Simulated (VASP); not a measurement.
Consider the following.

```yaml
crystal:
  lattice:
    - [0.00000, 3.14254, 3.14254]
    - [3.14254, 0.00000, 3.14254]
    - [3.14254, 3.14254, 0.00000]
  atoms:
    - { symbol: Sn, position: [0.00000, 0.00000, 0.00000] }
    - { symbol: Te, position: [0.50000, 0.50000, 0.50000] }
```

All values below come from PBEsol GGA, VASP's PBE PAW potentials (set 64) (plane waves; VASP). Settings: 480 eV cut-off, 8×8×8 Γ-centred mesh, Gaussian smearing of 0.050 eV, potentials Sn_d Te.

Unless said otherwise, spin-orbit coupling is left out, though it shifts the bands of the heavy elements here.

Each row applies one change to this cell, which was relaxed at other settings and keeps the small stress of the first row; at a fixed cut-off the stress holds a Pulay part, so it need not integrate to ΔE exactly. Stress is in GPa, positive when the cell is compressed; gaps are the smallest found on the k-mesh, not true band gaps: without spin-orbit coupling the bands of SnTe can cross near L between the mesh points, so a cell with a gap here may still be a semimetal.

| change | ΔE (meV/atom) | σxx | σyy | σzz | largest shear component, with its sign (GPa) | largest force (eV/Å) | gap (eV) |
|---|---|---|---|---|---|---|---|
| none | 0.0 | 0.10 | 0.10 | 0.10 | 0.00 | 0.000 | 0.17 |
| isotropic strain of +1.5 % | … | … | … | … | … | … | … |
| biaxial strain of -3.0 % in the yz plane | … | … | … | … | … | … | … |
| shear strain γ_yz = -0.5 % | 0.0 | 0.10 | 0.10 | 0.10 | 0.08 | 0.000 | 0.14 |
| shear strain γ_xz = -0.5 % | 0.0 | 0.10 | 0.10 | 0.10 | 0.08 | 0.000 | 0.14 |
| atom 2 (Te) moved by 0.050 Å along z | 0.0 | 0.12 | 0.12 | 0.18 | 0.00 | 0.002 | 0.21 |
| biaxial strain of -1.5 % in the xz plane | 7.1 | 2.41 | 0.27 | 2.41 | 0.00 | 0.000 | 0.28 |
| shear strain γ_xz = +1.5 % | 0.3 | 0.10 | 0.10 | 0.10 | -0.23 | 0.000 | 0.09 |
| atom 1 (Sn) moved by 0.025 Å along x | 0.0 | 0.12 | 0.10 | 0.10 | 0.00 | 0.000 | 0.18 |

What belongs in the gaps?

- biaxial strain of -3.0 % in the yz plane, ΔE (meV/atom): 28.5
- biaxial strain of -3.0 % in the yz plane, σxx: 0.45
- biaxial strain of -3.0 % in the yz plane, σyy: 5.16
- biaxial strain of -3.0 % in the yz plane, σzz: 5.16
- biaxial strain of -3.0 % in the yz plane, largest shear component, with its sign (GPa): 0.00
- biaxial strain of -3.0 % in the yz plane, largest force (eV/Å): 0.000
- biaxial strain of -3.0 % in the yz plane, gap (eV): 0.30
- isotropic strain of +1.5 %, ΔE (meV/atom): 7.9
- isotropic strain of +1.5 %, σxx: -1.82
- isotropic strain of +1.5 %, σyy: -1.82
- isotropic strain of +1.5 %, σzz: -1.82
- isotropic strain of +1.5 %, largest shear component, with its sign (GPa): 0.00
- isotropic strain of +1.5 %, largest force (eV/Å): 0.000
- isotropic strain of +1.5 %, gap (eV): 0.04

Failed runs are left out, and for metals the shear rows, which the mesh's noise covers.

The compound is SnTe in the rock salt structure, which distorts at low temperature.
